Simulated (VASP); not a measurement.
# BaSr (P4/mmm) in VASP: single point with PBEsol

Aim: the single point of BaSr with PBEsol.

All numbers are computed with VASP 6.6.1; they aren't measurements. Logs are shortened: lines on timing, memory, paths and dates and some standing lists are left out, and cuts for length are marked.

## Step 1: The cell of the first run

Symmetry: P4/mmm, No. 123, tetragonal system. Conventional cell: a = 4.295 Å, b = 4.295 Å, c = 6.074 Å, α = 90.00°, β = 90.00°, γ = 90.00°. Ba (site symmetry 4/mmm) has 4 Ba at 4.29 Å and 8 Sr at 4.29 Å within 5.6 Å. Within 5.6 Å of Sr (site symmetry 4/mmm) lie 8 Ba at 4.29 Å and 4 Sr at 4.29 Å.

## Step 2: Single point, PBEsol

Input file INCAR:

```
SYSTEM = BaSr
  PREC = Accurate
  ENCUT = 520
  EDIFF = 1E-6
  ISMEAR = -1
  SIGMA = 0.05
  LREAL = .False.
  LASPH = .True.
  NELM = 80
  ALGO = Normal
  ISIF = 2
  LWAVE = .False.
  LCHARG = .True.
  GGA = PS
  LELF = .True.
  LVHAR = .True.
  NBANDS = 28
```

Input file KPOINTS:

```
regular mesh
0
Gamma
  4 4 4
  0 0 0
```

Input file POSCAR:

```
BaSr
1.0
    6.0736807042      0.0000000000      0.0000000000
    0.0000000000      6.0736807042      0.0000000000
    0.0000000000      0.0000000000      6.0736807042
Ba Sr
2 2
Direct
    0.0000000000      0.0000000000      0.0000000000
    0.0000000000      0.5000000000      0.5000000000
    0.5000000000      0.0000000000      0.5000000000
    0.5000000000      0.5000000000      0.0000000000
```

Potentials or basis: VASP PAW PBE potentials, release 64 (Ba_sv, Sr_sv).

Command:

```console
$ cat potpaw_PBE.64/Ba_sv/POTCAR potpaw_PBE.64/Sr_sv/POTCAR > POTCAR
$ mpirun -np 1 vasp_std > vasp.out
```

OUTCAR:

```text
SYSTEM = BaSr
   PREC = Accurate
   ENCUT = 520
   EDIFF = 1E-6
   ISMEAR = -1
   LREAL = .False.
   LASPH = .True.
   NELM = 80
   ISIF = 2
   GGA = PS

 ion  position               nearest neighbor table
   1  0.000  0.000  0.000-   2 4.29   3 4.29   4 4.29   2 4.29   3 4.29   2 4.29   4 4.29   2 4.29
                             3 4.29   4 4.29   3 4.29   4 4.29
   2  0.000  0.500  0.500-   1 4.29   3 4.29   4 4.29   1 4.29   4 4.29   1 4.29   3 4.29   1 4.29
                             3 4.29   4 4.29   4 4.29   3 4.29
   3  0.500  0.000  0.500-   1 4.29   2 4.29   4 4.29   1 4.29   4 4.29   2 4.29   4 4.29   4 4.29
                             1 4.29   2 4.29   1 4.29   2 4.29
   4  0.500  0.500  0.000-   1 4.29   2 4.29   3 4.29   2 4.29   3 4.29   1 4.29   3 4.29   3 4.29
                             1 4.29   2 4.29   2 4.29   1 4.29

  LATTYP: Found a simple cubic cell.
 ALAT       =     6.0736807042

  Lattice vectors:

 A1 = (   6.0736807042,   0.0000000000,   0.0000000000)
 A2 = (   0.0000000000,   6.0736807042,   0.0000000000)
 A3 = (   0.0000000000,   0.0000000000,   6.0736807042)

Analysis of symmetry for initial positions (statically):
=====================================================================
 Subroutine PRICEL returns following result:

  LATTYP: Found a simple tetragonal cell.
 ALAT       =     4.2947408127
 C/A-ratio  =     1.4142135624

  Lattice vectors:

 A1 = (   0.0000000000,   3.0368403521,  -3.0368403521)
 A2 = (   0.0000000000,   3.0368403521,   3.0368403521)
 A3 = (   6.0736807042,   0.0000000000,   0.0000000000)

   2 primitive cells build up your supercell.

 Routine SETGRP: Setting up the symmetry group for a
 simple cubic supercell.

 Subroutine GETGRP returns: Found 16 space group operations
 (whereof 16 operations were pure point group operations)
 out of a pool of 48 trial point group operations.

The static configuration has the point symmetry D_4h.

Analysis of symmetry for dynamics (positions and initial velocities):
=====================================================================
 Subroutine PRICEL returns following result:

  LATTYP: Found a simple tetragonal cell.
 ALAT       =     4.2947408127
 C/A-ratio  =     1.4142135624

  Lattice vectors:

 A1 = (   0.0000000000,   3.0368403521,  -3.0368403521)
 A2 = (   0.0000000000,   3.0368403521,   3.0368403521)
 A3 = (   6.0736807042,   0.0000000000,   0.0000000000)

   2 primitive cells build up your supercell.

 Routine SETGRP: Setting up the symmetry group for a
 simple cubic supercell.

 Subroutine GETGRP returns: Found 16 space group operations
 (whereof 16 operations were pure point group operations)
 out of a pool of 48 trial point group operations.

The dynamic configuration has the point symmetry D_4h.

 Subroutine INISYM returns: Found 16 space group operations
 (whereof 16 operations are pure point group operations),
 and found     2 'primitive' translations

----------------------------------------------------------------------------------------

                                     Primitive cell

  volume of cell :     112.0278

  direct lattice vectors                    reciprocal lattice vectors
     0.000000000  3.036840352 -3.036840352     0.000000000  0.164644809 -0.164644809
     0.000000000  3.036840352  3.036840352     0.000000000  0.164644809  0.164644809
     6.073680704  0.000000000  0.000000000     0.164644809  0.000000000  0.000000000

  length of vectors
     4.294740813  4.294740813  6.073680704     0.232842922  0.232842922  0.164644809

  position of ions in fractional coordinates (direct lattice)
     0.000000000  0.000000000  0.000000000
     0.500000000  0.500000000  0.500000000

  ion indices of the primitive-cell ions
   primitive index   ion index
                 1           1
                 2           3

----------------------------------------------------------------------------------------

 KPOINTS: regular mesh

Automatic generation of k-mesh.
 Grid dimensions read from file:
 generate k-points for:    4    4    4

 Generating k-lattice:

  Cartesian coordinates                     Fractional coordinates (reciprocal lattice)
     0.041161202  0.000000000  0.000000000     0.250000000  0.000000000  0.000000000
     0.000000000  0.041161202  0.000000000     0.000000000  0.250000000  0.000000000
     0.000000000  0.000000000  0.041161202     0.000000000  0.000000000  0.250000000

  Length of vectors
     0.041161202  0.041161202  0.041161202

  Shift w.r.t. Gamma in fractional coordinates (k-lattice)
     0.000000000  0.000000000  0.000000000

 Subroutine IBZKPT returns following result:
 ===========================================

 Found     18 irreducible k-points:

 Following reciprocal coordinates:
            Coordinates               Weight
  0.000000  0.000000  0.000000      1.000000
  0.250000  0.000000  0.000000      2.000000
  0.000000  0.250000  0.000000      4.000000
  0.500000  0.000000  0.000000      1.000000
  0.000000  0.500000  0.000000      2.000000
  0.250000  0.250000  0.000000      8.000000
[... 10 lines left out ...]
  0.250000  0.500000  0.500000      2.000000
  0.500000  0.500000  0.500000      1.000000
   k-points           NKPTS =     18   k-points in BZ     NKDIM =     18   number of bands    NBANDS=     28
   number of dos      NEDOS =    301   number of ions     NIONS =      4
   total plane-waves  NPLWV = 110592
   dimension x,y,z NGX =    48 NGY =   48 NGZ =   48
   dimension x,y,z NGXF=    96 NGYF=   96 NGZF=   96
   ions per type =               2   2
   NGX,Y,Z   is equivalent  to a cutoff of  13.14, 13.14, 13.14 a.u.
   NGXF,Y,Z  is equivalent  to a cutoff of  26.28, 26.28, 26.28 a.u.
 SYSTEM =  BaSr
   PREC   = accura    normal or accurate (medium, high low for compatibility)
   ISTART =      0    job   : 0-new  1-cont  2-samecut
   ICHARG =      2    charge: 1-file 2-atom 10-const
   ISPIN  =      1    spin polarized calculation?
   LNONCOLLINEAR =      F non collinear calculations
   LSORBIT =      F    spin-orbit coupling
   LASPH  =      T    aspherical Exc in radial PAW
   ENCUT  =  520.0 eV  38.22 Ry    6.18 a.u.  11.29 11.29 11.29*2*pi/ulx,y,z
   NELM   =     80;   NELMIN=  2; NELMDL= -5     # of ELM steps
   EDIFF  = 0.1E-05   stopping-criterion for ELM
   LREAL  =      F    real-space projection
   EDIFFG = 0.1E-04   stopping-criterion for IOM
   NSW    =      0    number of steps for IOM
   IBRION =     -1    ionic relax: 0-MD 1-quasi-New 2-CG
   NFREE  =      0    steps in history (QN), initial steepest desc. (CG)
   ISIF   =      2    stress and relaxation
   ISYM   =      2    0-nonsym 1-usesym 2-fastsym
   POTIM  = 0.5000    time-step for ionic-motion
   TEBEG  =    0.0;   TEEND  =   0.0 temperature during run
   PSTRESS=    0.0 pullay stress
   NELECT =      40.0000    total number of electrons
   NUPDOWN=      -1.0000    fix difference up-down
   EMIN   =  10.00;   EMAX   =-10.00  energy-range for DOS
   EFERMI =   0.00;   METHOD = LEGACY
   ISMEAR =    -1;   SIGMA  =   0.05  broadening in eV -4-tet -1-fermi 0-gaus
   EFERMI_NEDOS =   21; number of points for ismear=-14 and -15
   IALGO  =     38    algorithm
   IMIX   =      4    mixing-type and parameters
     AMIX     =   0.40;   BMIX     =  1.00
     AMIX_MAG =   1.60;   BMIX_MAG =  1.00
  volume/ion in A,a.u.               =      56.01       378.00
  Fermi-wavevector in a.u.,A,eV,Ry     =   0.921813  1.741974 11.561406  0.849739
  Thomas-Fermi vector in A             =   2.047271
   LORBIT       =      0    0 simple, 1 ext, 2 COOP (PROOUT), +10 PAW based schemes
   GGA     = PS    functional components
   LHFCALC =     F    Hartree Fock is set to
   AEXX    =    0.0000 exact exchange contribution
   IVDW    =     0    specifies the selected vdW correction
   LEPSILON=     F    determine dielectric tensor
   LRPA    =     F    only Hartree local field effects (RPA)
 non-spin polarized calculation
  energy-cutoff  :      520.00
  volume of cell :      224.06
 maximum number of plane-waves:      6088
 NGX is ok and might be reduce to    48
   NGX = 23   NGY = 23   NGZ = 23

 number of electron      39.9999994 magnetization

 Free energy of the ion-electron system (eV)
  ---------------------------------------------------
  ext. energy  EPLUGINS =         0.00000000
  ---------------------------------------------------
  free energy    TOTEN  =        -7.94721266 eV

  energy without entropy =       -7.90277907  energy(sigma->0) =       -7.92499586

 E-fermi :   1.7408     XC(G=0):  -7.6389

 val. band max:        1.7174222164   @ k =   0.0000   0.0000   0.0000
 cond. band min:       1.7867363383   @ k =   0.5000   0.2500   0.2500
 fundamental gap:      0.0693141219
 Fermi energy:         1.7408119307

 k-point     1 :       0.0000    0.0000    0.0000
  band No.  band energies     occupation
      1     -34.7486      2.00000
      2     -34.7399      2.00000
      3     -27.0322      2.00000
      4     -26.9877      2.00000
      5     -16.7924      2.00000
      6     -16.7924      2.00000
[... 20 lines left out ...]
     27       3.8063      0.00000
     28       3.8086      0.00000

 k-point     2 :       0.2500    0.0000    0.0000
  band No.  band energies     occupation
      1     -34.7486      2.00000
      2     -34.7399      2.00000
      3     -27.0322      2.00000
      4     -26.9876      2.00000
      5     -16.7918      2.00000
      6     -16.7918      2.00000
[... 20 lines left out ...]
     27       3.3794      0.00000
     28       3.9990      0.00000

 k-point     3 :       0.0000    0.2500    0.0000
  band No.  band energies     occupation
      1     -34.7474      2.00000
      2     -34.7412      2.00000
      3     -27.0257      2.00000
      4     -26.9942      2.00000
      5     -16.7798      2.00000
      6     -16.7794      2.00000
[... 430 lines left out ...]
      3     -27.0097      2.00000
      4     -27.0097      2.00000
      5     -16.8038      2.00000
      6     -16.8038      2.00000
[... 20 lines left out ...]
     27       3.4301      0.00000
     28       3.4314      0.00000

 k-point    18 :       0.5000    0.5000    0.5000
  band No.  band energies     occupation
      1     -34.7442      2.00000
      2     -34.7442      2.00000
      3     -27.0096      2.00000
      4     -27.0096      2.00000
      5     -16.8052      2.00000
      6     -16.8052      2.00000
[... 20 lines left out ...]
     27       3.5762      0.00000
     28       3.5807      0.00000

------------------------ aborting loop because EDIFF is reached ----------------------------------------

  FORCE on cell =-STRESS in cart. coord.  units (eV):
  Direction    XX          YY          ZZ          XY          YZ          ZX
  --------------------------------------------------------------------------------------
  -------------------------------------------------------------------------------------
  Total        0.0289378      0.1130511      0.1130511      0.0000000      0.0000000      0.0000000
  in kB        0.2069287      0.8084060      0.8084060      0.0000000      0.0000000      0.0000000
  external PRESSURE =       0.6079136 kB  Pullay stress =       0.0000000 kB

 VOLUME and BASIS-vectors are now :
 -----------------------------------------------------------------------------
  energy-cutoff  :      520.00
  volume of cell :      224.06
      direct lattice vectors                 reciprocal lattice vectors
     6.073680704  0.000000000  0.000000000     0.164644809  0.000000000  0.000000000
     0.000000000  6.073680704  0.000000000     0.000000000  0.164644809  0.000000000
     0.000000000  0.000000000  6.073680704     0.000000000  0.000000000  0.164644809

 POSITION                                       TOTAL-FORCE (eV/Angst)
 -----------------------------------------------------------------------------------
      0.00000      0.00000      0.00000        -0.000000      0.000000      0.000000
      0.00000      3.03684      3.03684        -0.000000      0.000000      0.000000
      3.03684      0.00000      3.03684         0.000000      0.000000     -0.000000
      3.03684      3.03684      0.00000         0.000000     -0.000000      0.000000
 -----------------------------------------------------------------------------------
    total drift:                                0.000000     -0.000000     -0.000000

  FREE ENERGIE OF THE ION-ELECTRON SYSTEM (eV)
  ---------------------------------------------------
  free  energy   TOTEN  =        -7.9472126599 eV

  energy  without entropy=       -7.9027790697  energy(sigma->0) =       -7.92499586
```

It took 99 s on 1 thread of Oxide Virtual Turin-like, shared host; peak memory 0.34 GiB.

What came out:

| Quantity | Value |
| --- | --- |
| Free energy | -7.9472 eV |
| Pressure | 0.1 GPa |
| Band gap on the k mesh | zero (bands 20 and 21 overlap by 0.28 eV) |

Levels at points of the mesh, in eV from the Fermi level:
```csv
k point,band 17,band 18,band 19,band 20,band 21,band 22,band 23,band 24
"(0.00, 0.00, 0.00)",-3.32,-1.08,-0.82,-0.58,-0.06,-0.02,-0.02,1.61
"(0.50, 0.00, 0.00)",-2.09,-1.87,-0.44,0.22,0.22,0.34,0.49,1.05
"(0.00, 0.50, 0.00)",-2.01,-2.01,-0.05,-0.05,0.64,0.64,0.69,0.69
"(0.50, 0.50, 0.00)",-1.26,-1.26,-0.68,-0.68,0.56,0.56,0.98,0.98
"(0.00, 0.50, 0.50)",-1.05,-1.05,-0.93,-0.93,0.37,0.37,0.79,0.79
"(0.50, 0.50, 0.50)",-1.43,-1.43,-0.80,-0.80,0.44,0.44,0.89,0.89
```

Caveat: the PAW data sets were made with another functional, which shifts forces and pressure a little; spin-orbit coupling is left out, which moves the levels of the heavy elements.

The gap in the log of VASP goes by the Fermi energy; the results here count the filled bands.